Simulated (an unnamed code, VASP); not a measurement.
# GeSe2: VASP beside the unnamed code, part 2 of 2

Wanted: the spread between two codes on one cell, functional and k mesh. The cell is taken from a series of runs on this material, whose earlier steps may have relaxed, scaled, displaced or heated it; both programs get it as it stands.

VASP 6.6.1 and the unnamed code.

So far: The structure; VASP: zone-centre phonons, PBE.

**3. The unnamed code: zone-centre phonons, PBE**

Level of this step: the unnamed code beside VASP: Kohn-Sham DFT, plane waves, PBE (unnamed code).

The unnamed code runs on its PAW soft_1 files.

The same cell, functional, mesh and smearing now go to the unnamed code, which takes its cutoff from its data sets.

input.yaml reads:

```yaml
crystal:
  lattice:
    - [3.5341328992, 0.0, 0.0]
    - [-1.7670664496, 3.0606488711, 0.0]
    - [0.0, 0.0, 30.46]
  atoms:
    - { symbol: Ge, position: [0.3333333333, 0.6666666667, 0.3282994091] }
    - { symbol: Se, position: [0.6666666667, 0.3333333333, 0.3836375169] }
    - { symbol: Se, position: [0.6666666667, 0.3333333333, 0.2729613012] }
  periodic: [true, true, false]
kpoints:
  mp_grid: { grid: [15, 15, 1] }
hamiltonian:
  xc: pbe
  pseudopotentials: { kind: paw, paw: { folder: soft_1 } }
scf:
  occupations: { method: methfessel_paxton, width: 0.2 }
output:
  eigenvalues: true
phonons:
  method: dfpt
```

The run is started by

```bash
$ dft run input.yaml --threads 4 --pin off --max-ram 16384MiB --backend cpu --events-out ev --progress --plain --runs-dir out
```

Numbers of over 12 decimals in the logs are rounded to 6 here.

Output:

```text
Warning: crystal.symmetry: narrowed to the stabiliser of the run's FFT grids — unitary ops 12 → 6. A phonons.method: dfpt run fills in the rows of the dynamical matrix that it does not solve by its symmetry operations, which is exact only for operations that map its FFT grids onto themselves: filled in by any other, the frequencies could depend on the order in which like atoms are typed, or, by more than the grids' own error, on where the crystal sits among the grids' points. Excluded: 6 operations. The run can therefore solve more perturbations, solve them on more k-points, or both, and cost more. [rest of the remark cut]
Engine: dft, aarch64-unknown-linux-gnu
Pseudopotentials: kind: paw
Pseudopotential: Ge, paw, valence charge 14, recommended cutoff 420 eV (normal), soft_1/Ge.paw
Pseudopotential: Se, paw, valence charge 16, recommended cutoff 420 eV (normal), soft_1/Se.paw
Functional definition: PBE
  parameter kappa = 0.804
  parameter beta = 0.066725
  exchange = pbe_x(kappa = kappa, mu = beta*pi^2/3)
  correlation = pbe_c(beta = beta)
Crystal: 3 atoms, lattice volume = 329.478 Å³
Basis set: ecut = 420 eV, 6371 PW (Γ), exchange–correlation on 48×48×432 points (8 copies of the dense FFT grid, shifted against one another)
Bands: 28, of which v1, the nominal top of the filled ones, is band 23 counted from 1 (22 counted from 0)
Symmetry: 12 space group operations
k-points: 64 of 225 (irreducible under 2 space group operations, time reversal used)
Non-local potential: Ge, projectors of the file, l = 0: 2, l = 1: 2, l = 2: 3, l = 3: 1
Non-local potential: Se, projectors of the file, l = 0: 2, l = 1: 2, l = 2: 3, l = 3: 1
PAW form: soft (Blöchl's): semilocal exchange-correlation on the pseudo side does not see the compensation charge
PAW one-centre angular grid: Ge, 590 points (default); XC on 64 Gauss nodes
PAW one-centre angular grid: Se, 590 points (default); XC on 64 Gauss nodes
Initial density: superposition of atomic densities (neutral atoms: chi_scale 0, normalization atom)
Initial wavefunctions: pseudopotential atomic-orbital guess
Functional: x = pbe(κ = 0.804, μ = 0.219515), c = pbe(β = 0.066725)
iter 1 solved again at ethr=1.24e-3 eV; its pass at ethr=3.10e-3 eV (dr2=5.71e-1 eV) is discarded
SCF iter   1: F=—  HF=-15232.809665 eV  |F-HF|=—  |Δ(HF+E_count)|=         —  Δρ=1.29e-2  dr2=5.74e-1  ethr=1.24e-3  ⟨swp⟩=1.7  Hψ=12772  notcnv=0
preconditioner: auto → LDOS  [metal: Δε(μ)=0.060 eV  Ē_g=9.733 eV  σ=0.200 eV  W_gap=0.25  n_scr=18 (ndim 8)  ℏωp=8.2 eV  f_vac=0.763  D(μ)=1.36/eV (n_scr^D=8)  β→1.0]
SCF iter   2: F=—  HF=-15232.695497 eV  |F-HF|=—  |Δ(HF+E_count)|=   1.14e-1  S|Δr|=    0.00e0  Δρ=3.92e-3  dr2=6.11e-2  ethr=1.24e-3  ⟨swp⟩=3.7  Hψ=3492  notcnv=0
SCF iter   3: F=—  HF=-15232.679468 eV  |F-HF|=—  |Δ(HF+E_count)|=   1.60e-2  S|Δr|=    0.00e0  Δρ=1.14e-3  dr2=7.36e-3  ethr=1.33e-4  ⟨swp⟩=3.5  Hψ=4541  notcnv=0  defer=19
SCF iter   4: F=—  HF=-15232.675138 eV  |F-HF|=—  |Δ(HF+E_count)|=   4.33e-3  S|Δr|=    0.00e0  Δρ=2.74e-4  dr2=3.05e-4  ethr=1.60e-5  ⟨swp⟩=3.5  Hψ=3963  notcnv=0  defer=19
SCF iter   5: F=—  HF=-15232.675067 eV  |F-HF|=—  |Δ(HF+E_count)|=   7.04e-5  S|Δr|=    0.00e0  Δρ=7.98e-5  dr2=3.44e-5  ethr=6.63e-7  ⟨swp⟩=3.0  Hψ=2996  notcnv=0  defer=19
SCF iter   6: F=—  HF=-15232.675071 eV  |F-HF|=—  |Δ(HF+E_count)|=   3.53e-6  S|Δr|=    0.00e0  Δρ=2.88e-5  dr2=4.27e-6  ethr=7.48e-8  ⟨swp⟩=2.8  Hψ=2957  notcnv=0  defer=19
SCF iter   7: F=—  HF=-15232.675110 eV  |F-HF|=—  |Δ(HF+E_count)|=   3.95e-5  S|Δr|=    0.00e0  Δρ=6.27e-6  dr2=1.36e-7  ethr=9.28e-9  ⟨swp⟩=3.3  Hψ=3355  notcnv=0  defer=19
SCF iter   8: F=—  HF=-15232.675111 eV  |F-HF|=—  |Δ(HF+E_count)|=   1.78e-7  S|Δr|=    0.00e0  Δρ=2.22e-6  dr2=3.50e-8  ethr=2.96e-10  ⟨swp⟩=3.0  Hψ=3801  notcnv=0  defer=19
SCF iter   9: F=—  HF=-15232.675111 eV  |F-HF|=—  |Δ(HF+E_count)|=   1.76e-8  S|Δr|=    0.00e0  Δρ=3.31e-7  dr2=3.35e-10  ethr=7.60e-11  ⟨swp⟩=2.7  Hψ=3517  notcnv=0  defer=19
SCF iter  10: F=—  HF=-15232.675111 eV  |F-HF|=—  |Δ(HF+E_count)|=   5.05e-9  S|Δr|=    0.00e0  Δρ=7.74e-8  dr2=1.77e-11  ethr=1.00e-12  ⟨swp⟩=3.0  Hψ=3818  notcnv=0  defer=19
SCF iter  11: F=-15232.675111 eV  HF=-15232.675111 eV  |F-HF|=4.18e-11  |Δ(HF+E_count)|=   1.01e-9  S|Δr|=    0.00e0  Δρ=1.07e-8  dr2=4.74e-13  ethr=1.00e-12  ⟨swp⟩=14.1  Hψ=11927  notcnv=0
SCF 1 converged in 11 iterations: F = -15232.675111 eV  dr2 = 4.74e-13
  greatest PAW one-centre occupation: 1.000 electrons in one spin orbital (limit 2), on the Se atom at site 2 (counted from 0), in its partial waves of l = 2
DFPT response loops at Γ: preconditioner auto → none (partly filled bands, converged f_vac=0.765); β = 0.50; Broyden in place of MSR1
SCF converged after 11 iterations
Stability not checked: this state was not tested for a lower state beside it, because cold or Methfessel-Paxton smearing, or corrected tetrahedra, fill the levels in a way that the test cannot read (fill_not_monotonic; see scf.lower_state_search)
Free energy (F): -15232.675111 eV
Harris-Foulkes:  -15232.675111 eV  (|F-HF|=4.18e-11)
Internal energy: -15232.681333 eV  (E = F + TS)
E sigma→0 (E₀):  -15232.676666 eV
Entropy (-TS):   0.006223 eV (2.074 meV/atom)
Fermi energy:    -5.567642 eV
Step filling:    the computed levels leave a gap of 0.0000 eV = 0.0 smearing widths at the electron count; against every level under it full and every level over it empty, smearing changes F+E_penalty+E_count by +4.277 meV and its σ→0 estimate by +2.722 meV
--- Per-component energies (eV) ---
  E_band       = -1543.013004
  E_kinetic    = 311.522996
  E_local      = -111875.192102  (includes V_loc(G=0)·N_el)
  E_nonlocal   = -490.515476
  E_hartree    = 55711.566103
  E_xc         = -240.144361
  E_vxc        = -243.542815  (∫ρ·V_xc dr)
  E_paw        = -6273.784594  (= ΣΔE_a)
  E_vpaw       = -668.417112  (= ΣTr[D̂ρ^β])
  E_aug_tail   = -0.000724  (compensation charges beyond the density's cutoff)
  E_ewald      = 47623.866825
  E_smearing   = 0.006223  (= −TS)
  E_closure    = -0.000000  (closes the sum)
  Σ components = -15232.675111   (vs F -15232.675111, Δ=0.00e0)
--- Band table (eV; the first three rows and the last of 64) ---
  k-point 0: bands = [... 19 lower, -6.0198, -6.0198, -5.0134, -5.0134, -4.9267, -1.6087 (-1.6087°), -1.6087 (-1.6087°), -1.4737, ... 1 higher]
  k-point 1: bands = [... 19 lower, -6.6623, -6.1364, -5.3908, -5.0722, -4.5005, -1.7981 (-1.7981°), -1.4914 (-1.4914°), -1.1929, ... 1 higher]
  k-point 2: bands = [... 19 lower, -7.6868, -6.4304, -6.1903, -5.2308, -4.1774, -2.1051, -1.2215 (-1.2215°), -0.7048, ... 1 higher]
  k-point 63: bands = [... 19 lower, -9.5685, -9.2153, -7.2638, -6.2319, -5.0386, -2.5965, -0.7712, -0.3601, ... 1 higher]
  ° read free of the cell's end (the report's vacuum.weakly_bound_levels)
--- Phonons (Γ-DFPT): 6 representative perturbations + reference, on 64 of 225 k-points (Σ response iterations 22) ---
  ASR residual: 5.939e-5 → 0.000e0 eV/Å²; symmetrization residual: 2.813e-5 eV/Å²
  The last average, over the group as it would stand without the narrowing to the FFT grids, took up to 4.019e-5 eV/Å² of the zone centre's force constants
  ASR residual per site (eV/Å²): 2.63e-5 5.94e-5 4.98e-5
  Γ frequencies (cm⁻¹): -87.90 -87.90 0.00 0.00 0.00 132.05 132.05 172.12 181.13
  non-analytic LO–TO correction: not included (Born effective charges unavailable; polar crystals: no LO–TO splitting at Γ)
```

The job ended after 1.8 min (4 threads of Arm Neoverse V1, shared host; peak memory 2.1 GiB).

**4. Side by side**

Known differences besides the potentials themselves: the unnamed code cuts the interaction across the vacuum, VASP repeats the sheet without a dipole correction; the data sets hold 46 valence electrons in the unnamed code (on its PAW soft_1 files) and 26 in VASP; the cutoff is 420 eV in the unnamed code and 500 eV in VASP. Total energies have different zeros and are not compared.

Compared:

| quantity | unnamed code | VASP | difference |
| --- | --- | --- | --- |
| optical mode 1 to 2 (imaginary, printed as negative) (cm⁻¹) | -87.9 | -88.1 | +0.2 |
| optical mode 3 to 4 (cm⁻¹) | 132.1 | 131.1 | +0.69 % |
| optical mode 5 (cm⁻¹) | 172.1 | 171.7 | +0.27 % |
| optical mode 6 (cm⁻¹) | 181.1 | 181.8 | -0.35 % |

Modes are paired by rising frequency, not by their patterns, so a pair may set unlike modes beside each other; they are those without the splitting of longitudinal modes. Where the cell holds vacuum, a pressure given here is an average over it and none of the material.

**5. What came out**

| Property | Result |
| --- | --- |
| r.m.s. difference of the optical zone-centre modes, each program's sorted by frequency (zone-centre phonons, PBE) | 0.63 cm⁻¹ |
| difference in optical mode 3 to 4 (zone-centre phonons, PBE) | +0.7 % |

**Reading.** The r.m.s. difference of the optical zone-centre modes, each program's sorted by frequency is 0.63 cm⁻¹ (zone-centre phonons, PBE). The data sets hold unlike numbers of valence electrons (46 in the unnamed code and 26 in VASP), so part of the differences may come from the potentials. Among the rows given in per cent, the largest difference of the zone-centre phonons, PBE pair is in optical mode 3 to 4, +0.7 %. Such differences can come from data sets, numerical settings and the points named under the comparisons, not from the functional's error against experiment.

[Lines on the potential files, build, host, timing and source positions are cut from VASP's logs without a mark.]

[Logs are printed without paths, hosts, clocks, repeated set-up lines and the standing remarks that a program may print on its own settings, such as how far it seeks lower states.]

[Hosts, paths, dates, database ids (printed as entryN), source tags and the programs' standing remarks are cut or masked in the printed files.]

[VASP runs that did not converge can be left out without a line of their own.]
